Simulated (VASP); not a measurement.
These are PBE GGA, VASP's PBE PAW potentials (set 64) (plane waves; VASP) values and carry that method's errors.

VASP input:

**POSCAR**
```
AlB2
1
    2.9914000000     0.0000000000     0.0000000000
   -1.4957000000     2.5906280000     0.0000000000
    0.0000000000     0.0000000000     3.2625400000
Al B
1 2
Direct
  0.0055490000   0.0250250000  -0.0028040000
  0.6482380000   0.3226480000   0.5105030000
  0.3462140000   0.6523270000   0.4923010000
```

INCAR:
```
SYSTEM = AlB2
PREC = Accurate
ENCUT = 400
EDIFF = 1E-6
NELM = 100
ALGO = Normal
LREAL = .FALSE.
LASPH = .TRUE.
ISMEAR = 0
SIGMA = 0.1
GGA = PE
LWAVE = .FALSE.
LCHARG = .FALSE.
ISIF = 2
```

**KPOINTS**
```
kpoints
0
gamma
 13 13 10
0.5 0.5 0.5
```

POTCAR, in this order: Al B (PBE.64 set). Program: vasp_std.

Question: What will the output report for the number of irreducible k-points (NKPTS), largest plane-wave count, number of space-group operations, FFT grid (NGX, NGY, NGZ)?

Answer: 
- number of irreducible k-points (NKPTS) = 2535 (more than the 13 × 13 × 10 mesh itself holds: the half-shifted mesh lacks the hexagonal symmetry of the lattice, and VASP adds the rotated points)
- largest plane-wave count = 469
- number of space-group operations = 1
- FFT grid (NGX, NGY, NGZ) = 20 × 20 × 24

The structure comes from a computed database's AlB2 entry; how it stands against other phases isn't given here. The cell was not relaxed at this level, atoms are displaced from their ideal sites. The electron count is odd and the run is not spin-polarised, which forces a metal.
